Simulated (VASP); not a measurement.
Calculation: modified Becke-Johnson potential (mBJ), VASP's LDA PAW potentials (set 64) (plane waves; VASP).

The input files of a VASP run:

**POSCAR**
```
Si
1
    3.8667950882     0.0000000000     0.0000000000
    0.0000000000     3.8667950882     0.0000000000
    0.0000000000     0.0000000000     5.3431335581
Si
4
Direct
  0.0000000000   0.0000000000   0.0000000000
  0.5000000000   0.0000000000   0.2500000000
  0.5000000000   0.5000000000   0.5000000000
  0.0000000000   0.5000000000   0.7500000000
```

**KPOINTS_OPT**
```
k-points along high-symmetry lines
15
Line-mode
Reciprocal
  0.000000   0.000000   0.000000 ! GAMMA
  0.500000   0.500000   0.000000 ! S

  0.000000   0.000000   0.000000 ! GAMMA
  0.000000   0.000000   0.500000 ! Z

  0.000000   0.000000   0.000000 ! GAMMA
  0.500000   0.000000   0.000000 ! X

  0.000000   0.000000   0.000000 ! GAMMA
  0.000000   0.500000   0.000000 ! Y

  0.000000   0.000000   0.000000 ! GAMMA
  0.500000   0.000000   0.500000 ! U

  0.000000   0.000000   0.000000 ! GAMMA
  0.000000   0.500000   0.500000 ! T

  0.500000   0.500000   0.000000 ! S
  0.500000   0.500000   0.500000 ! R

  0.000000   0.000000   0.500000 ! Z
  0.500000   0.500000   0.500000 ! R
```

### INCAR
```
ALGO = Normal
EDIFF = 1E-6
ENCUT = 400
ISIF = 0
ISMEAR = 0
LASPH = .TRUE.
LCHARG = .FALSE.
LMIXTAU = .TRUE.
LORBIT = 11
LREAL = .FALSE.
LWAVE = .FALSE.
METAGGA = MBJ
NELM = 200
PREC = Accurate
SIGMA = 0.05
SYSTEM = Si
```

KPOINTS:
```
Automatic mesh
0
Gamma
6 6 4
0 0 0
```

POTCAR, in this order: Si (LDA.64 set). Program: vasp_std. Read from the step before: WAVECAR.

The run wrote:

OUTCAR:
```
 ion  position               nearest neighbor table
   1  0.000  0.000  0.000-   2 2.35   4 2.35   4 2.35   2 2.35
   2  0.500  0.000  0.250-   1 2.35   3 2.35   3 2.35   1 2.35
   3  0.500  0.500  0.500-   2 2.35   4 2.35   2 2.35   4 2.35
   4  0.000  0.500  0.750-   1 2.35   3 2.35   1 2.35   3 2.35
  LATTYP: Found a simple tetragonal cell.
 ALAT       =     3.8667950882
 C/A-ratio  =     1.3817989928
 Subroutine PRICEL returns following result:
  LATTYP: Found a body centered tetragonal cell.
 ALAT       =     3.8667950882
 C/A-ratio  =     1.3817989928
 Subroutine GETGRP returns: Found 16 space group operations
The static configuration has the point symmetry D_2d.
 The point group associated with its full space group is D_4h.
The dynamic configuration has the point symmetry D_2d.
 Subroutine INISYM returns: Found 16 space group operations
 Subroutine IBZKPT returns following result:
 Found     30 irreducible k-points:

 Following reciprocal coordinates:
            Coordinates               Weight
  0.000000  0.000000  0.000000      1.000000
  0.166667  0.000000  0.000000      4.000000
  0.333333  0.000000  0.000000      4.000000
  0.500000  0.000000  0.000000      2.000000
  0.166667  0.166667  0.000000      4.000000
  0.333333  0.166667  0.000000      8.000000
  0.500000  0.166667  0.000000      4.000000
  0.333333  0.333333  0.000000      4.000000
  0.500000  0.333333  0.000000      4.000000
  0.500000  0.500000  0.000000      1.000000
  0.000000  0.000000  0.250000      2.000000
  0.166667  0.000000  0.250000      8.000000
  0.333333  0.000000  0.250000      8.000000
  0.500000  0.000000  0.250000      4.000000
  0.166667  0.166667  0.250000      8.000000
  0.333333  0.166667  0.250000     16.000000
  0.500000  0.166667  0.250000      8.000000
  0.333333  0.333333  0.250000      8.000000
  0.500000  0.333333  0.250000      8.000000
  0.500000  0.500000  0.250000      2.000000
  0.000000  0.000000  0.500000      1.000000
  0.166667  0.000000  0.500000      4.000000
  0.333333  0.000000  0.500000      4.000000
  0.500000  0.000000  0.500000      2.000000
  0.166667  0.166667  0.500000      4.000000
  0.333333  0.166667  0.500000      8.000000
  0.500000  0.166667  0.500000      4.000000
  0.333333  0.333333  0.500000      4.000000
  0.500000  0.333333  0.500000      4.000000
  0.500000  0.500000  0.500000      1.000000
   k-points           NKPTS =     30   k-points in BZ     NKDIM =     30   number of bands    NBANDS=     12
   number of dos      NEDOS =    301   number of ions     NIONS =      4
   total plane-waves  NPLWV =  28224
   dimension x,y,z NGX =    28 NGY =   28 NGZ =   36
   dimension x,y,z NGXF=    56 NGYF=   56 NGZF=   72
   ions per type =               4
   PREC   = accura    normal or accurate (medium, high low for compatibility)
   ISTART =      1    job   : 0-new  1-cont  2-samecut
   ICHARG =      0    charge: 1-file 2-atom 10-const
   ISPIN  =      1    spin polarized calculation?
   LNONCOLLINEAR =      F non collinear calculations
   LSORBIT =      F    spin-orbit coupling
   INIWAV =      1    electr: 0-lowe 1-rand  2-diag
   ENCUT  =  400.0 eV  29.40 Ry    5.42 a.u.   6.31  6.31  8.71*2*pi/ulx,y,z
   NELM   =    200;   NELMIN=  2; NELMDL=  0     # of ELM steps
   EDIFF  = 0.1E-05   stopping-criterion for ELM
   LREAL  =      F    real-space projection
   NLSPLINE    = F    spline interpolate recip. space projectors
   LMAXMIX     =    2 max onsite mixed and CHGCAR
   VOSKOWN=      0    Vosko Wilk Nusair interpolation
   EDIFFG = 0.1E-04   stopping-criterion for IOM
   NSW    =      0    number of steps for IOM
   NBLOCK =      1;   KBLOCK =      1    inner block; outer block
...
```

OSZICAR:
```
       N       E                     dE             d eps       ncg     rms          rms(c)
DAV:   1    -0.295387157757E+02   -0.29539E+02   -0.39039E+00   720   0.203E+01    0.353E+00
DAV:   2    -0.294135014818E+02    0.12521E+00   -0.56517E-01   736   0.635E+00    0.233E+00
DAV:   3    -0.289466833909E+02    0.46682E+00   -0.37605E-02   864   0.158E+00    0.117E+00
DAV:   4    -0.284242660149E+02    0.52242E+00   -0.82989E-02   728   0.201E+00    0.226E-01
DAV:   5    -0.284055093118E+02    0.18757E-01   -0.20652E-02   724   0.105E+00    0.281E-01
DAV:   6    -0.282648364971E+02    0.14067E+00   -0.14277E-02   732   0.858E-01    0.158E-01
DAV:   7    -0.283078082208E+02   -0.42972E-01   -0.23281E-02   724   0.108E+00    0.132E-01
DAV:   8    -0.282466743812E+02    0.61134E-01   -0.16371E-03   760   0.315E-01    0.204E-02
DAV:   9    -0.282519168840E+02   -0.52425E-02   -0.43242E-04   800   0.169E-01    0.151E-02
DAV:  10    -0.282444092664E+02    0.75076E-02   -0.29403E-05   804   0.384E-02    0.721E-03
DAV:  11    -0.282470400754E+02   -0.26308E-02   -0.29730E-05   764   0.387E-02    0.321E-03
DAV:  12    -0.282455145422E+02    0.15255E-02   -0.18239E-06   620   0.139E-02    0.179E-03
DAV:  13    -0.282461219499E+02   -0.60741E-03   -0.55334E-07   392   0.627E-03    0.721E-04
DAV:  14    -0.282459260344E+02    0.19592E-03   -0.25931E-07   384   0.477E-03    0.816E-04
DAV:  15    -0.282459051102E+02    0.20924E-04   -0.64082E-08   384   0.237E-03    0.837E-04
DAV:  16    -0.282461368315E+02   -0.23172E-03   -0.14579E-08   384   0.115E-03    0.307E-04
DAV:  17    -0.282462539103E+02   -0.11708E-03   -0.14303E-08   372   0.113E-03    0.247E-04
DAV:  18    -0.282463559213E+02   -0.10201E-03   -0.23511E-09   360   0.446E-04    0.570E-05
DAV:  19    -0.282463884151E+02   -0.32494E-04   -0.11406E-09   360   0.299E-04    0.238E-05
DAV:  20    -0.282464319502E+02   -0.43535E-04   -0.38536E-10   360   0.196E-04    0.700E-05
DAV:  21    -0.282464022337E+02    0.29716E-04   -0.25811E-10   360   0.133E-04    0.113E-05
DAV:  22    -0.282464005231E+02    0.17106E-05   -0.62000E-11   360   0.595E-05    0.506E-06
DAV:  23    -0.282463957879E+02    0.47353E-05   -0.35049E-12   360   0.201E-05    0.914E-06
DAV:  24    -0.282463934643E+02    0.23236E-05   -0.40822E-12   360   0.201E-05    0.946E-06
DAV:  25    -0.282463948352E+02   -0.13709E-05   -0.31077E-12   360   0.151E-05    0.496E-06
DAV:  26    -0.282463976236E+02   -0.27884E-05   -0.14815E-12   360   0.735E-06    0.721E-07
DAV:  27    -0.282463977414E+02   -0.11778E-06   -0.11792E-12   360   0.583E-06
   1 F= -.28246398E+02 E0= -.28246398E+02  d E =-.606194E-12
       N       E                     dE             ncg
       N       E                     dE             ncg
       N       E                     dE             ncg
       N       E                     dE             ncg
```

File OUTCAR:
```
------------------------ aborting loop because EDIFF is reached ----------------------------------------
  volume of cell :       79.89
      direct lattice vectors                 reciprocal lattice vectors
     3.866795088  0.000000000  0.000000000     0.258612101  0.000000000  0.000000000
     0.000000000  3.866795088  0.000000000     0.000000000  0.258612101  0.000000000
     0.000000000  0.000000000  5.343133558     0.000000000  0.000000000  0.187156093
 POSITION                                       TOTAL-FORCE (eV/Angst)
 -----------------------------------------------------------------------------------
      0.00000      0.00000      0.00000        -0.000000      0.000000     -0.000000
      1.93340      0.00000      1.33578        -0.000000     -0.000000      0.000000
      1.93340      1.93340      2.67157         0.000000      0.000000     -0.000000
      0.00000      1.93340      4.00735         0.000000     -0.000000     -0.000000
 -----------------------------------------------------------------------------------
    total drift:                               -0.000000      0.000000      0.000000
  FREE ENERGIE OF THE ION-ELECTRON SYSTEM (eV)
  ---------------------------------------------------
  free  energy   TOTEN  =       -28.2463977414 eV

  energy  without entropy=      -28.2463977414  energy(sigma->0) =      -28.24639774

     CMBJ =    1.0000

     CMBJA=   -0.0120

     CMBJB=    1.0230

     CMBJE=    0.5000

    CMBJ =    1.1327

 total charge

# of ion       s       p       d       tot
------------------------------------------
    1        0.674   0.933   0.000   1.607
    2        0.674   0.933   0.000   1.607
    3        0.674   0.933   0.000   1.607
    4        0.674   0.933   0.000   1.607
--------------------------------------------------
tot          2.696   3.732   0.000   6.428
```
(Selected blocks of OUTCAR.)

OUTCAR:
```
 val. band max:        5.5970371948   @ k =   0.0000   0.0000   0.0000

 cond. band min:       6.6347891934   @ k =   0.0000   0.0000   0.2500


 Fermi energy:         5.8183608560

 k-point     1 :       0.0000    0.0000    0.0000
  band No.  band energies     occupation
      1      -6.2953      2.00000
      2      -2.0787      2.00000
      3      -2.0787      2.00000
      4       2.6389      2.00000
      5       2.6389      2.00000
      6       5.4189      2.00000
      7       5.4189      2.00000
      8       5.5970      2.00000
      9       6.7711      0.00000
     10       6.7711      0.00000
     11       8.6333      0.00000
     12       8.7176      0.00000

 k-point     2 :       0.1667    0.0000    0.0000
  band No.  band energies     occupation
      1      -6.0576      2.00000
      2      -2.2606      2.00000
      3      -1.8197      2.00000
      4       1.8215      2.00000
      5       2.8260      2.00000
      6       4.0038      2.00000
      7       4.8229      2.00000
      8       5.2915      2.00000
      9       6.9902      0.00000
     10       8.4783      0.00000
     11       8.9718      0.00000
     12       9.0266      0.00000

 k-point     3 :       0.3333    0.0000    0.0000
  band No.  band energies     occupation
      1      -5.3624      2.00000
      2      -3.0625      2.00000
      3      -1.0470      2.00000
      4       1.3887      2.00000
      5       1.9531      2.00000
      6       3.3552      2.00000
      7       3.3613      2.00000
      8       4.8429      2.00000
      9       7.6139      0.00000
     10       9.1000      0.00000
     11       9.7323      0.00000
     12       9.9365      0.00000

 k-point     4 :       0.5000    0.0000    0.0000
  band No.  band energies     occupation
      1      -4.2843      2.00000
      2      -4.2843      2.00000
      3       0.2238      2.00000
      4       0.2238      2.00000
      5       2.0634      2.00000
      6       2.0634      2.00000
...
```

mBJ is a potential without an energy functional, so only the levels count.

The compound is Si in the diamond structure. This cell is a film held at an in-plane strain of +1 % and +1 %.
